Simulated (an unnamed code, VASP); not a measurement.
# Cross-check of W2CF2 (W2CF2 MXene monolayer) between VASP and the unnamed code

Aim: how closely do two programs agree when they are given the same cell, functional and k mesh? Of the first pair: The structure shown is the start of the unnamed-code relaxation below; VASP solves that cell, so the two are compared at the walk's first step.

Main program and level: unnamed code; plane waves, with VASP 6.6.1 beside it; PBE with D3(BJ).

### Step 1. The starting structure

The cell holds 5 atoms: 2 F, 2 W and 1 C. Its edges and angles: a = 3.125 Å, b = 3.125 Å, c = 32.435 Å, α = 90.0°, β = 90.0°, γ = 120.0°. Vacuum lies along c. The height across the vacuum is the one that the program set for its solve, not the one typed.

As a file:

```cif
data_structure
_symmetry_space_group_name_H-M 'P 1'
_symmetry_Int_Tables_number 1
_cell_length_a 3.1254
_cell_length_b 3.1254
_cell_length_c 32.4352
_cell_angle_alpha 90.000
_cell_angle_beta 90.000
_cell_angle_gamma 120.000
_cell_volume 274.39
loop_
_atom_site_label
_atom_site_type_symbol
_atom_site_fract_x
_atom_site_fract_y
_atom_site_fract_z
_atom_site_occupancy
F1 F 0.33333 0.66667 0.27748 1
F2 F 0.66667 0.33333 0.41059 1
W3 W 0.66667 0.33333 0.30601 1
W4 W 0.33333 0.66667 0.38205 1
C5 C 0.00000 0.00000 0.34403 1
```

### Step 2. The unnamed code: relaxation, PBE with D3(BJ)

The unnamed code runs on its default PAW (the set named soft_2) files.

The two programs are compared at the cell with which this relaxation starts, whose forces are those of its first step.

File input.yaml:

```yaml
crystal:
  lattice:
    - [3.125408, 0.0, 0.0]
    - [-1.562704, 2.7066827252, 0.0]
    - [0.0, 0.0, 22.3175949258]
  atoms:
    - { symbol: F, position: [0.3333333333, 0.6666666667, 0.4032692604] }
    - { symbol: W, position: [0.6666666667, 0.3333333333, 0.4447430275] }
    - { symbol: C, position: [0.0, 0.0, 0.5] }
    - { symbol: W, position: [0.3333333333, 0.6666666667, 0.5552569725] }
    - { symbol: F, position: [0.6666666667, 0.3333333333, 0.5967307396] }
  periodic: [true, true, false]
kpoints:
  mp_grid: { grid: [12, 12, 1] }
hamiltonian:
  xc: pbe
  dispersion: d3bj
scf:
  occupations: { method: fermi_dirac, width: 0.05 }
  convergence: { dr2_threshold: 1.0e-09 }
relax:
  f_tol: 0.004
  max_steps: 90
  cell: {}
output:
  write_potential: true
  write_density: true
  volumetric_format: npy
```

Started as:

```sh
dft run input.yaml --threads 4 --pin off --max-ram 6144MiB --backend cpu --events-out ev --progress --plain --runs-dir out
```

Numbers of over 12 decimals in the logs are rounded to 6 here.

What it wrote:

```text
Warning: crystal.periodic: the lattice vector that does not repeat stood 0.000° off the slab's normal, 22.318 Å along it as the deck builds it. The run solves the slab on a vector along the normal, 32.435 Å long, with every atom where it was (on the deck's vector they left 18.00 Å outside them, and the widest stretch free of ions among them is 1.23 Å). A fractional position that the run reports is one of the run's ce [...]
Warning: relax.cell: scf.convergence.dr2_threshold = 1e-9 eV is looser than the 2.43910143635e-10 eV advised for a relaxation that steers and ends on the stress (1e-10 eV for each atom of the cell: 5, times the square of relax.cell.stress_2d_tol = 0.05 N/m over 14.3 Å (the atoms' height at the walk's start and 5 Å past either face), 3.492e-2 GPa, over a crystal's default 0.05). What an SCF threshold leaves in a stress goes as its square root, and in the free energy as the threshold itself, and one threshold admits the most on a small cell: [figures from the program's tests cut] Set scf.convergence.dr2_threshold to 2.43910143635e-10 eV or tighter. [rest of the remark cut]
crystal.periodic: the lattice vector that does not repeat stood 0.000° off the slab's normal, 22.318 Å along it as the deck builds it. The run solves the slab on a vector along the normal, 32.435 Å long, with every atom where it was (on the deck's vector they left 18.00 Å outside them, and the widest stretch free of ions among them is 1.23 Å). A fractional position that the run reports is one of the run's cell, which [...]
Engine: dft, aarch64-unknown-linux-gnu
Pseudopotentials: kind: paw
Pseudopotential: F, paw, valence charge 7, recommended cutoff 420 eV (normal), F.paw
Pseudopotential: W, paw, valence charge 14, recommended cutoff 420 eV (normal), W.paw
Pseudopotential: C, paw, valence charge 4, recommended cutoff 420 eV (normal), C.paw
Functional definition: PBE
  parameter kappa = 0.804
  parameter beta = 0.066725
  exchange = pbe_x(kappa = kappa, mu = beta*pi^2/3)
  correlation = pbe_c(beta = beta)
Crystal: 5 atoms, lattice volume = 274.385 Å³
[...]
preconditioner: auto → LDOS  [insulator: Δε(μ)=0.211 eV  Ē_g=7.894 eV  σ=0.050 eV  W_gap=0.78  n_scr=20 (ndim 8)  ℏωp=10.9 eV  f_vac=0.784  D(μ)=0.72/eV (n_scr^D=6)  ε∞_Penn≈2.9  β→1.0]
SCF iter   2: F=—  HF=-22636.636479 eV  |F-HF|=—  |Δ(HF+E_count)|=   1.28e-5  Δρ=3.59e-5  dr2=6.61e-6  ethr=1.32e-8  ⟨swp⟩=3.1  Hψ=1048  notcnv=0
SCF iter   3: F=—  HF=-22636.636485 eV  |F-HF|=—  |Δ(HF+E_count)|=   6.76e-6  Δρ=4.63e-6  dr2=1.31e-7  ethr=1.32e-8  ⟨swp⟩=2.4  Hψ=827  notcnv=0
SCF iter   4: F=—  HF=-22636.636301 eV  |F-HF|=—  |Δ(HF+E_count)|=   1.84e-4  Δρ=1.80e-6  dr2=8.32e-9  ethr=2.85e-10  ⟨swp⟩=3.9  Hψ=1227  notcnv=0
SCF iter   5: F=—  HF=-22636.636301 eV  |F-HF|=—  |Δ(HF+E_count)|=   1.56e-9  Δρ=7.44e-7  dr2=1.10e-9  ethr=2.17e-12  ⟨swp⟩=15.2  Hψ=5432  notcnv=0
SCF iter   6: F=-22636.636301 eV  HF=-22636.636301 eV  |F-HF|=5.82e-11  |Δ(HF+E_count)|=  2.62e-10  Δρ=1.50e-7  dr2=5.21e-11  ethr=2.17e-12  ⟨swp⟩=12.5  Hψ=4270  notcnv=0
SCF 10 converged in 6 iterations: F = -22636.636301 eV  dr2 = 5.21e-11
relax step  10: F+E_penalty+E_count = -22636.63630138 eV  Δ(F+E_penalty+E_count) = +5.126e-5 eV  max|allowed force component| = 3.417e-3 eV/Å  Δτ_max = 0.0003 Å  P = +0.004 N/m  Ω = 304.033 Å³  energy of the carried Pulay correction = -1.122e-3 eV  fix = [c, alpha, beta]  reactions: c +0.000 N/m  (6 SCF iters, accepted)
iter 1 solved again at ethr=5.27e-8 eV; its pass at ethr=3.10e-3 eV (dr2=2.42e-5 eV) is discarded
SCF iter   1: F=—  HF=-22636.637328 eV  |F-HF|=—  |Δ(HF+E_count)|=         —  Δρ=3.08e-5  dr2=2.85e-7  ethr=5.27e-8  ⟨swp⟩=7.9  Hψ=7051  notcnv=0
preconditioner: auto → LDOS  [insulator: Δε(μ)=0.212 eV  Ē_g=7.894 eV  σ=0.050 eV  W_gap=0.78  n_scr=20 (ndim 8)  ℏωp=10.9 eV  f_vac=0.784  D(μ)=0.72/eV (n_scr^D=6)  ε∞_Penn≈2.9  β→1.0]
SCF iter   2: F=—  HF=-22636.637448 eV  |F-HF|=—  |Δ(HF+E_count)|=   1.20e-4  Δρ=1.52e-5  dr2=3.96e-7  ethr=6.20e-10  ⟨swp⟩=4.5  Hψ=1594  notcnv=0
SCF iter   3: F=—  HF=-22636.637440 eV  |F-HF|=—  |Δ(HF+E_count)|=   8.01e-6  Δρ=6.55e-6  dr2=8.51e-8  ethr=6.20e-10  ⟨swp⟩=3.4  Hψ=1048  notcnv=0
SCF iter   4: F=—  HF=-22636.637446 eV  |F-HF|=—  |Δ(HF+E_count)|=   6.39e-6  Δρ=1.79e-6  dr2=5.76e-9  ethr=1.85e-10  ⟨swp⟩=3.1  Hψ=938  notcnv=0
SCF iter   5: F=-22636.637448 eV  HF=-22636.637448 eV  |F-HF|=2.89e-7  |Δ(HF+E_count)|=   1.24e-6  Δρ=2.25e-7  dr2=8.30e-11  ethr=2.17e-12  ⟨swp⟩=16.0  Hψ=5899  notcnv=0
SCF 11 converged in 5 iterations: F = -22636.637448 eV  dr2 = 8.30e-11
relax step  11: F+E_penalty+E_count = -22636.63744785 eV  Δ(F+E_penalty+E_count) = -1.146e-3 eV  max|allowed force component| = 3.339e-3 eV/Å  Δτ_max = 0.0000 Å  P = +0.012 N/m  Ω = 304.033 Å³  fix = [c, alpha, beta]  reactions: c +0.000 N/m  stress off target by 1.25e-2 N/m on what of the cell is left free  SCF on the basis re-selected at this cell (its energy is not comparable with the rows above)  (5 SCF iters)
basis re-selected at this cell: Δ(F+E_penalty+E_count) = -1.146e-3 eV, ΔP = +0.008 N/m vs the last step (what re-selecting the basis moved, of the pressure what is left beyond the Pulay correction that the steps carried, after the strain that the cell walked since its last selection, with what the two solves' SCF thresholds leave and, on support functions, any second-order correction that the steps lacked; it is no m [...]
WARN: The output density's exchange-correlation potential varies sharply where the density is thin. Do not read a vacuum level from v_tot or v_xc, or from such a field of the output density. On a cell that repeats whose density bears no net charge and no dipole along the vacuum's axis use v_es (v_loc + v_h of the components); under efield.dipole_correction with no amplitude use v_es + v_field, which holds any externa [...]
SCF converged after 5 iterations
Free energy (F): -22636.637448 eV
Harris-Foulkes:  -22636.637448 eV  (|F-HF|=2.89e-7)
Internal energy: -22636.630421 eV  (E = F + TS)
E sigma→0 (E₀):  -22636.633935 eV
Entropy (-TS):   -0.007027 eV (-1.405 meV/atom)
Fermi energy:    -4.310235 eV
--- Per-component energies (eV) ---
  E_band       = -1239.762108
  E_kinetic    = 1407.512169
  E_local      = -132600.532309  (includes V_loc(G=0)·N_el)
  E_nonlocal   = 177.805961
  E_hartree    = 65453.063637
  E_xc         = -741.133663
  E_vxc        = -741.196246  (∫ρ·V_xc dr)
  E_paw        = -17625.777990  (= ΣΔE_a)
  E_vpaw       = -389.483388  (= ΣTr[D̂ρ^β])
  E_aug_tail   = 0.003944  (compensation charges beyond the density's cutoff)
  E_ewald      = 61293.413415
  E_disp       = -0.985586  (pairwise vdW)
  E_smearing   = -0.007027  (= −TS)
  E_closure    = 0.000000  (closes the sum)
  Σ components = -22636.637448   (vs F -22636.637448, Δ=0.00e0)
--- Forces (eV/Å), atoms counted from 1 ---
  atom   1  F      0.00000000    -0.00000000     0.00027322
  atom   2  W     -0.00000000     0.00000000    -0.00333895
  atom   3  C      0.00000000     0.00000000     0.00000000
  atom   4  W      0.00000000    -0.00000000     0.00333895
  atom   5  F     -0.00000000     0.00000000    -0.00027322
  max |Σ_I F_I| component: 2.31e-18 eV/Å
--- 2D stress c σ (N/m, compression-positive) ---
        0.012465      -0.000000       0.000000
       -0.000000       0.012465      -0.000000
        0.000000      -0.000000       0.000000
  P = ½ c Tr σ = 0.0125 N/m
--- Band table (eV; the first three rows and the last of 19) ---
  k-point 0: bands = ["-79.5500", "-79.4152", "-44.2437", "-43.8581", "-43.8581", "-43.5707", "-43.5707", "-43.4457", "-29.7969", "-29.7549", "-18.3961", "-13.4160", "-12.3808", "-12.3808", "-11.2651", "-11.2651", "-11.0898", "-9.9413", "-9.9413", "-9.7287", "-7.7324", "-7.7324", "-4.8204", "-4.4775", "-3.4100", "-3.4100", "-2.4921", "-2.4921"]
  k-point 1: bands = ["-79.5472", "-79.4165", "-44.2418", "-43.8934", "-43.8701", "-43.5775", "-43.5670", "-43.4361", "-29.7860", "-29.7482", "-18.3266", "-13.2925", "-12.4546", "-12.3054", "-11.3762", "-11.2705", "-11.0188", "-10.1251", "-10.0164", "-9.7019", "-7.7918", "-7.5846", "-4.7712", "-4.1894", "-3.5901", "-3.4096", "-2.9303", "-2.3969"]
  k-point 2: bands = ["-79.5392", "-79.4203", "-44.2394", "-43.9792", "-43.9011", "-43.5935", "-43.5588", "-43.4199", "-29.7573", "-29.7302", "-18.1361", "-12.9982", "-12.5235", "-12.1075", "-11.6371", "-11.2954", "-11.1330", "-10.2997", "-10.1625", "-9.6541", "-7.9442", "-7.1936", "-4.8398", "-3.9659", "-3.3819", "-3.3168", "-3.2284", "-2.1687"]
  k-point 18: bands = ["-79.4700", "-79.4700", "-44.2111", "-44.2111", "-44.1883", "-43.6217", "-43.4793", "-43.4793", "-29.6425", "-29.6425", "-17.1670", "-12.2328", "-12.2328", "-12.1533", "-12.0897", "-11.5212", "-11.5212", "-10.4462", "-10.4462", "-9.2726", "-6.6258", "-6.3964", "-6.3964", "-3.1494", "-3.1494", "-2.0408", "-1.4518", "-1.4518"]
  the weakly bound empty levels are not read free of the cell's end (no_gap_told)
--- Relaxed structure (9 steps of the walk, 9 accepted, 2 SCFs on fresh bases) ---
  F+E_penalty+E_count = -22636.63744785 eV   max|allowed force component| = 3.339e-3 eV/Å   (the final SCF, on the basis selected at the relaxed cell)
  cell:  # Å, volume = 304.0328 Å³
    - [3.289930, 0, 0]
    - [-1.644965, 2.849163, 0]
    - [0, 0, 32.435190]
  atoms:
    - { symbol: F, position: [0.333333, 0.666667, 0.273681] }
    - { symbol: W, position: [0.666667, 0.333333, 0.315463] }
    - { symbol: C, position: [0, 0, 0.344034] }
    - { symbol: W, position: [0.333333, 0.666667, 0.372605] }
    - { symbol: F, position: [0.666667, 0.333333, 0.414386] }
```

Elapsed: 36 s, on 4 threads of Arm Neoverse V2, shared host.

### Step 3. VASP: single point, PBE with D3(BJ), start cell, pair 1

The same cell, functional, mesh and smearing now go to VASP, with its own data sets.

Lines of VASP's logs that name or quote its potential files are left out.

File INCAR:

```
SYSTEM = W2CF2
PREC = Accurate
ENCUT = 520
EDIFF = 1E-06
NELM = 120
ISMEAR = -1
SIGMA = 0.05
LREAL = .FALSE.
ALGO = Normal
GGA = PE
IVDW = 12
NBANDS = 21
LASPH = .TRUE.
LORBIT = 11
LWAVE = .FALSE.
LCHARG = .FALSE.
ISIF = 2
LDIPOL = .TRUE.
IDIPOL = 3
DIPOL = 0.5 0.5 0.344
LVHAR = .TRUE.
GGA_COMPAT = .FALSE.
NELMDL = -8
KPAR = 2
```

File POSCAR:

```
W2CF2
1.0
    3.1254080000      0.0000000000      0.0000000000
   -1.5627040000      2.7066830000      0.0000000000
    0.0000000000      0.0000000000     32.4351900000
F W C
2 2 1
Direct
    0.3333333333      0.6666666667      0.2774763921
    0.6666666667      0.3333333333      0.4105909199
    0.6666666667      0.3333333333      0.3060131450
    0.3333333333      0.6666666667      0.3820541671
    0.0000000000      0.0000000000      0.3440336560
```

File KPOINTS:

```
Automatic mesh
0
Gamma
12 12 1
0 0 0
```

The projector-augmented-wave data sets are F, W and C (PBE family, release 64).

Started as:

```sh
mpirun -np 2 vasp_std
```

What it wrote:

```text
[banner, memory and clock lines left out]
running    2 mpi-ranks, on    1 nodes
 distrk:  each k-point on    1 cores,    2 groups
 distr:  one band on    1 cores,    1 groups

 POSCAR found type information on POSCAR F W C
 POSCAR found :  3 types and       5 ions
 LDA part: xc-table for (Slater+PW92), standard interpolation
 POSCAR, INCAR and KPOINTS ok, starting setup
 FFT: planning ... GRIDC
 FFT: planning ... GRID_SOFT
 FFT: planning ... GRID
 WAVECAR not read
 entering main loop
       N       E                     dE             d eps       ncg     rms          rms(c)
DAV:   1     0.278317154985E+03    0.27832E+03   -0.11839E+04   846   0.109E+03
DAV:   2    -0.548259670448E+01   -0.28380E+03   -0.27242E+03  1166   0.276E+02
DAV:   3    -0.434960324262E+02   -0.38013E+02   -0.36814E+02   978   0.115E+02
DAV:   4    -0.448639167793E+02   -0.13679E+01   -0.12942E+01  1135   0.220E+01
DAV:   5    -0.448963563522E+02   -0.32440E-01   -0.31831E-01  1063   0.273E+00
DAV:   6    -0.448972835630E+02   -0.92721E-03   -0.92605E-03  1141   0.396E-01
DAV:   7    -0.448973164058E+02   -0.32843E-04   -0.32838E-04  1097   0.630E-02
DAV:   8    -0.448973178880E+02   -0.14822E-05   -0.14821E-05  1114   0.123E-02    0.448E+01
DAV:   9    -0.388393680360E+02    0.60579E+01   -0.38214E+01   968   0.305E+01    0.189E+01
DAV:  10    -0.386931120837E+02    0.14626E+00   -0.17177E+00  1037   0.867E+00    0.871E+00
DAV:  11    -0.386448795249E+02    0.48233E-01   -0.22325E-01   978   0.260E+00    0.708E-01
DAV:  12    -0.386419015361E+02    0.29780E-02   -0.36260E-02  1025   0.917E-01    0.218E-01
DAV:  13    -0.386411654241E+02    0.73611E-03   -0.34544E-03  1068   0.310E-01    0.134E-01
DAV:  14    -0.386407402921E+02    0.42513E-03   -0.16511E-03  1058   0.189E-01    0.571E-02
DAV:  15    -0.386411368940E+02   -0.39660E-03   -0.29672E-04  1021   0.805E-02    0.463E-02
DAV:  16    -0.386416620958E+02   -0.52520E-03   -0.24679E-04  1015   0.664E-02    0.212E-02
DAV:  17    -0.386419880855E+02   -0.32599E-03   -0.77004E-05  1085   0.331E-02    0.893E-03
DAV:  18    -0.386422531959E+02   -0.26511E-03   -0.29113E-05   985   0.208E-02    0.614E-03
DAV:  19    -0.386423263668E+02   -0.73171E-04   -0.66928E-06   936   0.907E-03    0.295E-03
DAV:  20    -0.386423920782E+02   -0.65711E-04   -0.51444E-06   747   0.399E-03    0.135E-03
DAV:  21    -0.386424133787E+02   -0.21301E-04   -0.16352E-06   736   0.308E-03    0.921E-04
DAV:  22    -0.386424237320E+02   -0.10353E-04   -0.55508E-07   675   0.198E-03    0.283E-04
DAV:  23    -0.386424280214E+02   -0.42895E-05   -0.23795E-07   645   0.879E-04    0.241E-04
DAV:  24    -0.386424290133E+02   -0.99189E-06   -0.58311E-08   599   0.636E-04
   1 F= -.39710070E+02 E0= -.39686178E+02  d E =-.477843E-01
```

OUTCAR, selected parts (step 3):

```text
ion  position               nearest neighbor table
   1  0.333  0.667  0.277-   3 2.03   3 2.03   3 2.03
   2  0.667  0.333  0.411-   4 2.03   4 2.03   4 2.03
   3  0.667  0.333  0.306-   1 2.03   1 2.03   1 2.03   5 2.19   5 2.19   5 2.19   4 3.06   4 3.06
                             4 3.06
   4  0.333  0.667  0.382-   2 2.03   2 2.03   2 2.03   5 2.19   5 2.19   5 2.19   3 3.06   3 3.06
                             3 3.06
   5  0.000  0.000  0.344-   3 2.19   3 2.19   4 2.19   4 2.19   3 2.19   4 2.19

  LATTYP: Found a hexagonal cell.
 ALAT       =     3.1254080000
 C/A-ratio  =    10.3779058606

 Subroutine GETGRP returns: Found 12 space group operations
 (whereof  6 operations were pure point group operations)

The static configuration has the point symmetry C_3v.
 The point group associated with its full space group is D_3d.

 Found     19 irreducible k-points:

   k-points           NKPTS =     19   k-points in BZ     NKDIM =     19   number of bands    NBANDS=     21

   dimension x,y,z NGX =    24 NGY =   24 NGZ =  250
   dimension x,y,z NGXF=    48 NGYF=   48 NGZF=  500

   ENCUT  =  520.0 eV  38.22 Ry    6.18 a.u.   5.81  5.81 60.31*2*pi/ulx,y,z

   NELECT =      30.0000    total number of electrons

 k-points in reciprocal lattice and weights: Automatic mesh
   0.00000000  0.00000000  0.00000000       0.007
   0.08333333  0.00000000  0.00000000       0.042
   0.16666667 -0.00000000  0.00000000       0.042
   0.25000000  0.00000000  0.00000000       0.042
   0.33333333 -0.00000000  0.00000000       0.042
   0.41666667 -0.00000000  0.00000000       0.042
   0.50000000  0.00000000  0.00000000       0.021
   0.08333333  0.08333333  0.00000000       0.042
   0.16666667  0.08333333  0.00000000       0.083
[...]
0.33333333  0.25000000  0.00000000       0.083
   0.33333333  0.33333333  0.00000000       0.014

 dipolmoment           0.000000      0.000000     -0.000000 electrons x Angstroem

 average (electrostatic) potential at core
       1 -84.9595       2 -84.9595       3 -47.5956       4 -47.5956       5 -56.3852

 E-fermi :  -0.5207

 k-point     1 :       0.0000    0.0000    0.0000
  band No.  band energies     occupation
    ...
     14      -2.6265      2.00000
     15      -1.9462      2.00000
     16      -0.5967      1.64106
     17      -0.5967      1.64106
     18      -0.5055      0.84991
     19       0.0890      0.00001
     20       0.7017      0.00000
     21       0.7017      0.00000

 k-point     2 :       0.0833    0.0000    0.0000
  band No.  band energies     occupation
    ...
     14      -2.3612      2.00000
     15      -1.8324      2.00000
     16      -0.6833      1.92560
     17      -0.5183      0.97598
     18      -0.4986      0.78286
     19       0.4831      0.00000
     20       0.6843      0.00000
     21       0.7656      0.00000

 k-point     3 :       0.1667   -0.0000    0.0000
  band No.  band energies     occupation
    ...
     12      -5.1159      2.00000
     13      -3.0335      2.00000
     14      -1.8224      2.00000
     15      -1.4378      2.00000
     16      -0.6816      1.92308
     17      -0.3709      0.09523
     18      -0.1917      0.00277
     19       0.6063      0.00000
     20       0.9225      0.00000
     21       1.2366      0.00000

 Edisp (eV)   -1.06764

  Total       9.99556     9.99556     5.16194     0.00000     0.00000     0.00000
  in kB      58.36561    58.36562    30.14134     0.00000     0.00000     0.00000
  external pressure =       48.96 kB  Pullay stress =        0.00 kB

  energy-cutoff  :      520.00
  volume of cell :      274.39
      direct lattice vectors                 reciprocal lattice vectors
     3.125408000  0.000000000  0.000000000     0.319958226  0.184727949  0.000000000
    -1.562704000  2.706683000  0.000000000     0.000000000  0.369455899  0.000000000
     0.000000000  0.000000000 32.435190000     0.000000000  0.000000000  0.030830712

 POSITION                                       TOTAL-FORCE (eV/Angst)
 -----------------------------------------------------------------------------------
     -0.00000      1.80446      9.00000         0.000000      0.000000     -5.535432
      1.56270      0.90223     13.31759        -0.000000     -0.000000      5.535432
      1.56270      0.90223      9.92559         0.000000     -0.000000      7.547304
     -0.00000      1.80446     12.39200        -0.000000     -0.000000     -7.547304
      0.00000      0.00000     11.15880        -0.000000     -0.000000     -0.000000
 -----------------------------------------------------------------------------------
    total drift:                               -0.000000     -0.000000      0.000002

  FREE ENERGIE OF THE ION-ELECTRON SYSTEM (eV)
  ---------------------------------------------------
  free  energy   TOTEN  =       -39.7100700983 eV

  energy  without entropy=      -39.6622858022  energy(sigma->0) =      -39.68617795

 vacuum level on the upper side and lower side of the slab         2.196         2.196

 total charge
# of ion       s       p       d       tot
------------------------------------------
    1        1.750   4.411   0.000   6.161
    2        1.750   4.411   0.000   6.161
    3        0.518   0.651   4.368   5.536
    4        0.518   0.651   4.368   5.536
    5        0.849   1.582   0.000   2.431
--------------------------------------------------
tot          5.385  11.705   8.736  25.826

[... 3 further parts left out ...]
```

(Part 1 of 2 ends here.)

[Lines on the potential files, build, host, timing and source positions are cut from VASP's logs without a mark.]

[Logs are printed without paths, hosts, clocks, repeated set-up lines and the standing remarks that a program may print on its own settings, such as how far it seeks lower states.]

[Hosts, paths, dates, database ids (printed as entryN), source tags and the programs' standing remarks are cut or masked in the printed files.]

[VASP runs that did not converge can be left out without a line of their own.]
